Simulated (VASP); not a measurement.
# BW under strain, part 2 of 4

How does the pressure of BW answer to a change of volume? The bands are shown for each cell. All runs use LDA. Left out of this account: 1 further run (fields: a reference on another mesh). The start is a computed cell from the Materials Project.

VASP 6.6.1; LDA; plane waves and PAW (B, W).

Still holding for the runs below: Spin-orbit coupling is off here; with elements this heavy it splits and shifts levels by tenths of an eV or more.

So far, pressure (GPa): step 2 (bands, cell as listed) -9.89.

**3. Bands, volume times 1.04**

The cell is expanded evenly, with fractional positions held.

File INCAR:

```
SYSTEM = BW
PREC = Accurate
ENCUT = 420
EDIFF = 1E-06
NELM = 100
ISMEAR = -1
SIGMA = 0.05
LREAL = .FALSE.
ALGO = Normal
GGA = CA
NBANDS = 23
LASPH = .TRUE.
LORBIT = 11
LWAVE = .FALSE.
LCHARG = .FALSE.
KPAR = 4
```

File POSCAR:

```
BW
1.0
    1.6017098412     -4.2969262339      0.0000000000
    1.6017098412      4.2969262339      0.0000000000
    0.0000000000      0.0000000000      3.1358565195
B W
2 2
Direct
    0.5610218400      0.4389781600      0.2500000000
    0.4389781600      0.5610218400      0.7500000000
    0.8553852300      0.1446147700      0.2500000000
    0.1446147700      0.8553852300      0.7500000000
```

File KPOINTS:

```
Automatic mesh
0
Gamma
10 10 10
0 0 0
```

File KPOINTS_OPT:

```
Line mode
16
Line-mode
Reciprocal
  0.00000000   0.00000000   0.00000000 GAMMA
  0.28473697   0.28473697   0.00000000 X

  0.28473697   0.28473697   0.00000000 X
  0.00000000   0.50000000   0.00000000 S

  0.00000000   0.50000000   0.00000000 S
  0.00000000   0.50000000   0.50000000 R

  0.00000000   0.50000000   0.50000000 R
  0.28473697   0.28473697   0.50000000 A

  0.28473697   0.28473697   0.50000000 A
  0.00000000   0.00000000   0.50000000 Z

  0.00000000   0.00000000   0.50000000 Z
  0.00000000   0.00000000   0.00000000 GAMMA

  0.00000000   0.00000000   0.00000000 GAMMA
 -0.50000000   0.50000000   0.00000000 Y

 -0.50000000   0.50000000   0.00000000 Y
 -0.28473697   0.71526303   0.00000000 X1

 -0.28473697   0.71526303   0.00000000 X1
 -0.28473697   0.71526303   0.50000000 A1

 -0.28473697   0.71526303   0.50000000 A1
 -0.50000000   0.50000000   0.50000000 T

 -0.50000000   0.50000000   0.50000000 T
 -0.50000000   0.50000000   0.00000000 Y

  0.00000000   0.00000000   0.50000000 Z
 -0.50000000   0.50000000   0.50000000 T
```

PAW data sets: B and W (LDA family, release 64).

Run with:

```console
> mpirun -np 4 vasp_std
```

Output:

```text
[... set-up lines as in an earlier step ...]
 entering main loop
       N       E                     dE             d eps       ncg     rms          rms(c)
DAV:   1     0.219340039921E+02    0.21934E+02   -0.67882E+03  8556   0.594E+02
DAV:   2    -0.468102301650E+02   -0.68744E+02   -0.64197E+02 10522   0.160E+02
DAV:   3    -0.489888405928E+02   -0.21786E+01   -0.21460E+01 10309   0.240E+01
DAV:   4    -0.489958877026E+02   -0.70471E-02   -0.70453E-02  9568   0.148E+00
DAV:   5    -0.489959103473E+02   -0.22645E-04   -0.22644E-04 10477   0.786E-02    0.380E+01
DAV:   6    -0.449796648737E+02    0.40162E+01   -0.46788E+00 10317   0.144E+01    0.121E+01
DAV:   7    -0.448412353105E+02    0.13843E+00   -0.91784E-01  9201   0.486E+00    0.715E+00
DAV:   8    -0.447900681188E+02    0.51167E-01   -0.66457E-02 10108   0.137E+00    0.337E-01
DAV:   9    -0.447872882853E+02    0.27798E-02   -0.89138E-03  9396   0.497E-01    0.468E-01
DAV:  10    -0.447869524346E+02    0.33585E-03   -0.54035E-04 10454   0.124E-01    0.151E-01
DAV:  11    -0.447869380377E+02    0.14397E-04   -0.41741E-05  9772   0.325E-02    0.150E-02
DAV:  12    -0.447869365854E+02    0.14524E-05   -0.62040E-06 10103   0.117E-02    0.234E-03
DAV:  13    -0.447869365943E+02   -0.89781E-08   -0.16230E-07  5293   0.222E-03
   1 F= -.44786937E+02 E0= -.44780155E+02  d E =-.135635E-01
 Start KPOINTS_OPT (optional k-point list driver)
k-point batch [1-186\192]
       N       E                     dE             ncg
DAV:   1     0.252288835701E+05   -0.65677E+05     8556
DAV:   2     0.127110985453E+05   -0.12518E+05    10404
DAV:   3     0.123228187028E+05   -0.38828E+03    10509
DAV:   4     0.123214773138E+05   -0.13414E+01     9655
DAV:   5     0.123214704841E+05   -0.68297E-02    10607
DAV:   6     0.123214704269E+05   -0.57192E-04     9517
DAV:   7     0.123214704259E+05   -0.97259E-06     8907
k-point batch [187-192\192]
       N       E                     dE             ncg
DAV:   1     0.931899026751E+05   -0.26816E+04      276
DAV:   2     0.927841522175E+05   -0.40575E+03      325
DAV:   3     0.927721354179E+05   -0.12017E+02      353
DAV:   4     0.927720943823E+05   -0.41036E-01      305
DAV:   5     0.927720941899E+05   -0.19236E-03      377
DAV:   6     0.927720941885E+05   -0.14566E-05      319
DAV:   7     0.927720941884E+05   -0.13228E-07      329
```

Run time: 23 s. Hardware: 4 MPI ranks of Intel Xeon 6975P-C (Granite Rapids), shared host; peak memory 1.3 GiB; 87 s of CPU time.

From OUTCAR (step 3):

```text
  LATTYP: Found a base centered orthorhombic cell.
 ALAT       =     3.2034196824
 B/A-ratio  =     2.6827120140
 C/A-ratio  =     0.9789090505

 Found    186 irreducible k-points:

   dimension x,y,z NGX =    32 NGY =   32 NGZ =   24
   dimension x,y,z NGXF=    64 NGYF=   64 NGZF=   48

   ENCUT  =  420.0 eV  30.87 Ry    5.56 a.u.   7.66  7.66  5.24*2*pi/ulx,y,z

   NELECT =      18.0000    total number of electrons

 E-fermi :   8.9073

 k-point     1 :       0.0000    0.0000    0.0000
  band No.  band energies     occupation
    ...
      6       4.5548      2.00000
      7       6.2070      2.00000
      8       7.6564      2.00000
      9       8.2304      2.00000
     10       8.8522      1.50139
     11       9.9583      0.00000
     12       9.9788      0.00000
     13      11.0409      0.00000
     14      12.8651      0.00000
     15      12.8949      0.00000
    ...

 k-point     2 :       0.1000   -0.0000    0.0000
  band No.  band energies     occupation
    ...
      6       5.3212      2.00000
      7       6.4643      2.00000
      8       7.4405      2.00000
      9       7.4884      2.00000
     10       8.3857      1.99994
     11       9.7551      0.00000
     12      10.9454      0.00000
     13      11.5697      0.00000
     14      12.2712      0.00000
     15      13.5366      0.00000
    ...

  Total       -5.8720898     -5.9555501     -6.1232371      0.0000000     -0.0000000      0.0000000
  in kB     -217.9592725   -221.0571377   -227.2813163      0.0000000     -0.0000000      0.0000000
  external PRESSURE =    -222.0992422 kB  Pullay stress =       0.0000000 kB

  energy-cutoff  :      420.00
  volume of cell :       43.16
      direct lattice vectors                 reciprocal lattice vectors
     1.601709841 -4.296926234  0.000000000     0.312166403 -0.116362249  0.000000000
     1.601709841  4.296926234  0.000000000     0.312166403  0.116362249  0.000000000
     0.000000000  0.000000000  3.135856519     0.000000000  0.000000000  0.318892141

 POSITION                                       TOTAL-FORCE (eV/Angst)
 -----------------------------------------------------------------------------------
      1.60171     -0.52441      0.78396         0.000000      0.060300      0.000000
      1.60171      0.52441      2.35189         0.000000     -0.060300     -0.000000
      1.60171     -3.05413      0.78396         0.000000     -0.083831      0.000000
      1.60171      3.05413      2.35189         0.000000      0.083831     -0.000000
 -----------------------------------------------------------------------------------
    total drift:                                0.000000     -0.000000      0.000000

  FREE ENERGIE OF THE ION-ELECTRON SYSTEM (eV)
  ---------------------------------------------------
  free  energy   TOTEN  =       -44.7869365943 eV

  energy  without entropy=      -44.7733730463  energy(sigma->0) =      -44.78015482

 total charge
# of ion       s       p       d       tot
------------------------------------------
    1        0.650   1.214   0.000   1.864
    2        0.650   1.214   0.000   1.864
    3        0.562   0.713   4.326   5.601
    4        0.562   0.713   4.326   5.601
--------------------------------------------------
tot          2.424   3.855   8.652  14.931

[... 3 parts as in an earlier step ...]

[... 7 further parts left out ...]
```

Numbers from this step:

| Property | Result |
| --- | --- |
| free energy (TOTEN) | -44.79 eV |
| energy at zero smearing | -44.78 eV |
| Fermi energy | 8.907 eV |
| pressure | -22.21 GPa |

Electronic bands along the path, in eV, zero at the Fermi level; # counts the bands kept:

| point | #5 | #6 | #7 | #8 | #9 | #10 | #11 | #12 |
| --- | --- | --- | --- | --- | --- | --- | --- | --- |
| Γ | -4.35 | -2.70 | -1.25 | -0.68 | -0.06 | 1.05 | 1.07 | 2.13 |
| 0.53 of the way | -2.78 | -2.43 | -2.06 | -2.04 | -0.50 | -0.03 | 1.87 | 3.35 |
| X | -3.84 | -2.39 | -2.36 | -1.46 | -0.65 | 1.26 | 2.13 | 2.25 |
| 0.53 of the way | -3.95 | -2.74 | -2.33 | -1.02 | -0.42 | 1.30 | 1.76 | 2.19 |
| S | -4.17 | -2.96 | -2.34 | -0.64 | -0.07 | 1.31 | 1.32 | 2.18 |
| 0.47 of the way | -4.81 | -3.64 | -3.23 | 0.23 | 1.28 | 1.56 | 2.25 | 3.25 |
| R | -5.02 | -3.05 | -3.05 | 2.04 | 2.04 | 2.54 | 2.54 | 5.34 |
| 0.47 of the way | -4.97 | -2.97 | -2.97 | 1.85 | 1.85 | 2.50 | 2.50 | 5.18 |
| A | -4.85 | -2.89 | -2.89 | 1.45 | 1.45 | 2.43 | 2.43 | 5.00 |
| 0.47 of the way | -4.99 | -3.94 | -3.94 | 2.26 | 2.26 | 2.41 | 2.41 | 4.19 |
| Z | -4.93 | -3.64 | -3.64 | 2.00 | 2.00 | 2.23 | 2.23 | 3.11 |
| 0.47 of the way | -3.79 | -3.74 | -3.37 | -0.20 | 1.05 | 1.27 | 1.51 | 2.25 |
| Γ | -4.35 | -2.70 | -1.25 | -0.68 | -0.06 | 1.05 | 1.07 | 2.13 |
| 0.47 of the way | -4.43 | -3.10 | -0.61 | -0.54 | -0.39 | 0.40 | 1.52 | 2.70 |
| Y | -4.53 | -3.44 | -0.66 | -0.23 | 0.76 | 0.91 | 1.94 | 1.94 |
| 0.53 of the way | -3.79 | -3.74 | -1.20 | -0.30 | 0.12 | 0.79 | 1.25 | 1.49 |
| X1 | -3.84 | -2.39 | -2.36 | -1.46 | -0.65 | 1.26 | 2.13 | 2.25 |
| 0.47 of the way | -4.59 | -3.46 | -3.27 | -0.66 | 1.40 | 1.48 | 2.16 | 3.74 |
| A1 | -4.85 | -2.89 | -2.89 | 1.45 | 1.45 | 2.43 | 2.43 | 5.00 |
| 0.47 of the way | -4.03 | -3.11 | -3.11 | -0.81 | -0.81 | 2.17 | 2.17 | 3.27 |
| T | -3.77 | -3.15 | -3.15 | -1.10 | -1.10 | 0.06 | 0.06 | 2.32 |
| 0.47 of the way | -3.99 | -2.74 | -1.70 | -1.29 | -0.66 | -0.25 | 1.15 | 2.36 |
| Y | -4.53 | -3.44 | -0.66 | -0.23 | 0.76 | 0.91 | 1.94 | 1.94 |
| jump to Z | -4.93 | -3.64 | -3.64 | 2.00 | 2.00 | 2.23 | 2.23 | 3.11 |
| 0.47 of the way | -4.54 | -3.65 | -3.65 | 0.52 | 0.52 | 1.71 | 1.71 | 2.27 |
| T | -3.77 | -3.15 | -3.15 | -1.10 | -1.10 | 0.06 | 0.06 | 2.32 |

Of the projections kept (B, W), the largest for each band there; the rest of the weight can lie on other orbitals:

| point | #5 | #6 | #7 | #8 | #9 | #10 | #11 | #12 |
| --- | --- | --- | --- | --- | --- | --- | --- | --- |
| Γ | W 0.58 | W 0.98 | W 0.96 | W 0.72 | W 1.00 | W 0.97 | W 1.00 | W 0.86 |
| X | W 0.73 | W 0.94 | W 0.91 | W 0.90 | W 0.95 | W 0.93 | W 0.98 | W 0.96 |
| S | W 0.78 | W 0.94 | W 0.92 | W 0.94 | W 0.94 | W 0.88 | W 0.92 | W 0.98 |
| R | W 0.68 | W 0.91 | W 0.91 | W 0.97 | W 0.97 | W 0.99 | W 0.99 | W 0.84 |
| A | W 0.76 | W 0.85 | W 0.85 | W 0.93 | W 0.93 | W 1.00 | W 1.00 | W 0.90 |
| Z | W 0.78 | W 0.80 | W 0.80 | W 0.99 | W 0.99 | W 0.93 | W 0.93 | W 0.79 |

Force by atom:

| atom | x (eV/Å) | y (eV/Å) | z (eV/Å) | size |
| --- | --- | --- | --- | --- |
| B1 | 0.0000 | 0.0603 | 0.0000 | 0.0603 |
| B2 | 0.0000 | -0.0603 | 0.0000 | 0.0603 |
| W3 | 0.0000 | -0.0838 | 0.0000 | 0.0838 |
| W4 | 0.0000 | 0.0838 | 0.0000 | 0.0838 |

 The pressure is -22.21 GPa.

Between step 2 and this run (cell volume +4.0 %) the value for the pressure moves from -9.89 GPa to -22.2 GPa.

**4. Bands, volume times 1.08**

The cell is expanded evenly, with fractional positions held.

INCAR is that of step 3.

File POSCAR:

```
BW
1.0
    1.6219868019     -4.3513234799      0.0000000000
    1.6219868019      4.3513234799      0.0000000000
    0.0000000000      0.0000000000      3.1755551202
B W
2 2
Direct
    0.5610218400      0.4389781600      0.2500000000
    0.4389781600      0.5610218400      0.7500000000
    0.8553852300      0.1446147700      0.2500000000
    0.1446147700      0.8553852300      0.7500000000
```

KPOINTS is that of step 3.

KPOINTS_OPT is that of step 3.

Run with:

```console
> mpirun -np 4 vasp_std
```

Output:

```text
[... set-up lines as in an earlier step ...]
 entering main loop
       N       E                     dE             d eps       ncg     rms          rms(c)
DAV:   1     0.202818515183E+02    0.20282E+02   -0.67518E+03  8556   0.590E+02
DAV:   2    -0.465494851501E+02   -0.66831E+02   -0.62277E+02 10475   0.157E+02
DAV:   3    -0.486688115406E+02   -0.21193E+01   -0.20881E+01 10422   0.236E+01
DAV:   4    -0.486757573385E+02   -0.69458E-02   -0.69434E-02  9468   0.147E+00
DAV:   5    -0.486757794074E+02   -0.22069E-04   -0.22069E-04 10495   0.792E-02    0.354E+01
DAV:   6    -0.446886503597E+02    0.39871E+01   -0.48257E+00 10395   0.144E+01    0.108E+01
DAV:   7    -0.445579061987E+02    0.13074E+00   -0.90422E-01  9138   0.483E+00    0.672E+00
DAV:   8    -0.445070202258E+02    0.50886E-01   -0.75385E-02 10052   0.144E+00    0.318E-01
DAV:   9    -0.445041875038E+02    0.28327E-02   -0.90996E-03  9319   0.503E-01    0.437E-01
DAV:  10    -0.445038167451E+02    0.37076E-03   -0.56584E-04 10374   0.127E-01    0.137E-01
DAV:  11    -0.445038011024E+02    0.15643E-04   -0.41893E-05  9700   0.325E-02    0.192E-02
DAV:  12    -0.445037995404E+02    0.15620E-05   -0.59804E-06 10082   0.115E-02    0.231E-03
DAV:  13    -0.445037995527E+02   -0.12239E-07   -0.15362E-07  5286   0.213E-03
   1 F= -.44503800E+02 E0= -.44496763E+02  d E =-.140722E-01
 Start KPOINTS_OPT (optional k-point list driver)
k-point batch [1-186\192]
       N       E                     dE             ncg
DAV:   1     0.240738674345E+05   -0.66469E+05     8556
DAV:   2     0.117723000857E+05   -0.12302E+05    10357
DAV:   3     0.113800063635E+05   -0.39229E+03    10620
DAV:   4     0.113786034435E+05   -0.14029E+01     9463
DAV:   5     0.113785963851E+05   -0.70584E-02    10753
DAV:   6     0.113785963247E+05   -0.60360E-04     9277
DAV:   7     0.113785963237E+05   -0.10669E-05     9000
DAV:   8     0.113785963236E+05   -0.60485E-07     6659
k-point batch [187-192\192]
       N       E                     dE             ncg
DAV:   1     0.902791306317E+05   -0.24932E+04      276
DAV:   2     0.898878001418E+05   -0.39133E+03      347
DAV:   3     0.898749926467E+05   -0.12807E+02      346
DAV:   4     0.898749514640E+05   -0.41183E-01      311
DAV:   5     0.898749512791E+05   -0.18493E-03      384
DAV:   6     0.898749512777E+05   -0.13197E-05      291
DAV:   7     0.898749512777E+05   -0.11656E-07      336
```

It took 21 s on 4 MPI ranks; peak memory 1.2 GiB.

OUTCAR, selected parts (step 4):

```text
  LATTYP: Found a base centered orthorhombic cell.
 ALAT       =     3.2439736038
 B/A-ratio  =     2.6827120139
 C/A-ratio  =     0.9789090505

 Found    186 irreducible k-points:

   ENCUT  =  420.0 eV  30.87 Ry    5.56 a.u.   7.76  7.76  5.31*2*pi/ulx,y,z

   NELECT =      18.0000    total number of electrons

 E-fermi :   8.4667

 k-point     1 :       0.0000    0.0000    0.0000
  band No.  band energies     occupation
    ...
      6       4.2854      2.00000
      7       5.8795      2.00000
      8       7.2665      2.00000
      9       7.8205      2.00000
     10       8.3988      1.59090
     11       9.4435      0.00000
     12       9.4753      0.00000
     13      10.5045      0.00000
     14      12.2941      0.00000
     15      12.3303      0.00000
    ...

 k-point     2 :       0.1000    0.0000    0.0000
  band No.  band energies     occupation
    ...
      6       4.9648      2.00000
      7       6.1425      2.00000
      8       7.0663      2.00000
      9       7.1042      2.00000
     10       7.9626      1.99992
     11       9.2579      0.00000
     12      10.3989      0.00000
     13      10.9916      0.00000
     14      11.7394      0.00000
     15      12.8992      0.00000
    ...

  Total       -8.8599612     -8.9941969     -9.1114489      0.0000000      0.0000000      0.0000000
  in kB     -316.6825010   -321.4804995   -325.6714510      0.0000000      0.0000000      0.0000000
  external PRESSURE =    -321.2781505 kB  Pullay stress =       0.0000000 kB

  energy-cutoff  :      420.00
  volume of cell :       44.82
      direct lattice vectors                 reciprocal lattice vectors
     1.621986802 -4.351323480  0.000000000     0.308263914 -0.114907568  0.000000000
     1.621986802  4.351323480  0.000000000     0.308263914  0.114907568  0.000000000
     0.000000000  0.000000000  3.175555120     0.000000000  0.000000000  0.314905572

 POSITION                                       TOTAL-FORCE (eV/Angst)
 -----------------------------------------------------------------------------------
      1.62199     -0.53105      0.79389         0.000000      0.089811      0.000000
      1.62199      0.53105      2.38167         0.000000     -0.089811     -0.000000
      1.62199     -3.09279      0.79389         0.000000     -0.196048     -0.000000
      1.62199      3.09279      2.38167         0.000000      0.196048      0.000000
 -----------------------------------------------------------------------------------
    total drift:                                0.000000     -0.000000      0.000000

  FREE ENERGIE OF THE ION-ELECTRON SYSTEM (eV)
  ---------------------------------------------------
  free  energy   TOTEN  =       -44.5037995527 eV

  energy  without entropy=      -44.4897273278  energy(sigma->0) =      -44.49676344

 total charge
# of ion       s       p       d       tot
------------------------------------------
    1        0.641   1.176   0.000   1.817
    2        0.641   1.176   0.000   1.817
    3        0.543   0.672   4.248   5.462
    4        0.543   0.672   4.248   5.462
--------------------------------------------------
tot          2.367   3.695   8.495  14.557

[... 4 parts as in an earlier step ...]

[... 7 further parts left out ...]
```

This step gave:

```
free energy (TOTEN)     : -44.50 eV
energy at zero smearing : -44.50 eV
Fermi energy            : 8.467 eV
pressure                : -32.13 GPa
```

The electronic bands at the labelled points (eV, zero at the Fermi level; # counts the bands kept):

| point | #5 | #6 | #7 | #8 | #9 | #10 | #11 | #12 |
| --- | --- | --- | --- | --- | --- | --- | --- | --- |
| Γ | -4.18 | -2.59 | -1.20 | -0.65 | -0.07 | 0.98 | 1.01 | 2.04 |
| 0.47 of the way | -2.78 | -2.37 | -1.95 | -1.75 | -0.62 | -0.01 | 1.98 | 3.15 |
| X | -3.69 | -2.29 | -2.25 | -1.39 | -0.62 | 1.17 | 1.99 | 2.13 |
| 0.47 of the way | -3.77 | -2.56 | -2.24 | -1.05 | -0.47 | 1.21 | 1.76 | 2.04 |
| S | -4.01 | -2.83 | -2.26 | -0.62 | -0.08 | 1.23 | 1.25 | 2.04 |
| 0.47 of the way | -4.67 | -3.48 | -3.11 | 0.21 | 1.21 | 1.46 | 2.11 | 3.09 |
| R | -4.86 | -2.97 | -2.97 | 1.91 | 1.91 | 2.39 | 2.39 | 5.06 |
| 0.47 of the way | -4.79 | -2.90 | -2.90 | 1.74 | 1.74 | 2.35 | 2.35 | 4.89 |
| A | -4.67 | -2.82 | -2.82 | 1.37 | 1.37 | 2.28 | 2.28 | 4.71 |
| 0.47 of the way | -4.82 | -3.80 | -3.80 | 2.12 | 2.12 | 2.27 | 2.27 | 3.94 |
| Z | -4.72 | -3.53 | -3.53 | 1.87 | 1.87 | 2.10 | 2.10 | 2.95 |
| 0.47 of the way | -3.62 | -3.57 | -3.21 | -0.19 | 0.98 | 1.20 | 1.42 | 2.15 |
| Γ | -4.18 | -2.59 | -1.20 | -0.65 | -0.07 | 0.98 | 1.01 | 2.04 |
| 0.47 of the way | -4.26 | -2.95 | -0.59 | -0.52 | -0.39 | 0.37 | 1.43 | 2.57 |
| Y | -4.35 | -3.28 | -0.64 | -0.23 | 0.71 | 0.86 | 1.82 | 1.84 |
| 0.47 of the way | -3.76 | -3.47 | -0.95 | -0.09 | 0.02 | 0.72 | 1.20 | 1.37 |
| X1 | -3.69 | -2.29 | -2.25 | -1.39 | -0.62 | 1.17 | 1.99 | 2.13 |
| 0.47 of the way | -4.42 | -3.30 | -3.14 | -0.62 | 1.31 | 1.39 | 2.03 | 3.53 |
| A1 | -4.67 | -2.82 | -2.82 | 1.37 | 1.37 | 2.28 | 2.28 | 4.71 |
| 0.47 of the way | -3.90 | -2.98 | -2.98 | -0.76 | -0.76 | 2.04 | 2.04 | 3.11 |
| T | -3.60 | -2.99 | -2.99 | -1.04 | -1.04 | 0.09 | 0.09 | 2.18 |
| 0.47 of the way | -3.83 | -2.61 | -1.63 | -1.23 | -0.62 | -0.22 | 1.08 | 2.28 |
| Y | -4.35 | -3.28 | -0.64 | -0.23 | 0.71 | 0.86 | 1.82 | 1.84 |
| jump to Z | -4.72 | -3.53 | -3.53 | 1.87 | 1.87 | 2.10 | 2.10 | 2.95 |
| 0.53 of the way | -4.23 | -3.45 | -3.45 | 0.21 | 0.21 | 1.36 | 1.36 | 2.14 |
| T | -3.60 | -2.99 | -2.99 | -1.04 | -1.04 | 0.09 | 0.09 | 2.18 |

Of the projections kept (B, W), the largest for each band there; the rest of the weight can lie on other orbitals:

| point | #5 | #6 | #7 | #8 | #9 | #10 | #11 | #12 |
| --- | --- | --- | --- | --- | --- | --- | --- | --- |
| Γ | W 0.58 | W 0.99 | W 0.96 | W 0.73 | W 1.00 | W 0.97 | W 1.00 | W 0.87 |
| X | W 0.74 | W 0.95 | W 0.91 | W 0.90 | W 0.95 | W 0.94 | W 0.98 | W 0.96 |
| S | W 0.78 | W 0.94 | W 0.93 | W 0.95 | W 0.95 | W 0.93 | W 0.89 | W 0.98 |
| R | W 0.68 | W 0.92 | W 0.92 | W 0.97 | W 0.97 | W 0.99 | W 0.99 | W 0.85 |
| A | W 0.75 | W 0.86 | W 0.86 | W 0.93 | W 0.93 | W 1.00 | W 1.00 | W 0.91 |
| Z | W 0.79 | W 0.80 | W 0.80 | W 0.99 | W 0.99 | W 0.94 | W 0.94 | W 0.80 |

Force by atom:

| atom | x (eV/Å) | y (eV/Å) | z (eV/Å) | size |
| --- | --- | --- | --- | --- |
| B1 | 0.000 | 0.090 | 0.000 | 0.090 |
| B2 | 0.000 | -0.090 | 0.000 | 0.090 |
| W3 | 0.000 | -0.196 | 0.000 | 0.196 |
| W4 | 0.000 | 0.196 | 0.000 | 0.196 |

 The pressure is -32.13 GPa.

For the pressure, step 2 gave -9.89 GPa; this run, with cell volume +8.0 %, gives -32.1 GPa.

(Part 2 of 4 ends here.)

[Lines on the potential files, build, host, timing and source positions are cut from VASP's logs without a mark.]

[Logs are printed without paths, hosts, clocks, repeated set-up lines and the standing remarks that a program may print on its own settings, such as how far it seeks lower states.]

[Hosts, paths, dates, database ids (printed as entryN), source tags and the programs' standing remarks are cut or masked in the printed files.]

[A measured line is paired with the nearest computed mode of its activity, which favours agreement.]

[In band tables of VASP the shares of atoms and orbitals are scaled to a sum of 1 inside the atoms' spheres.]
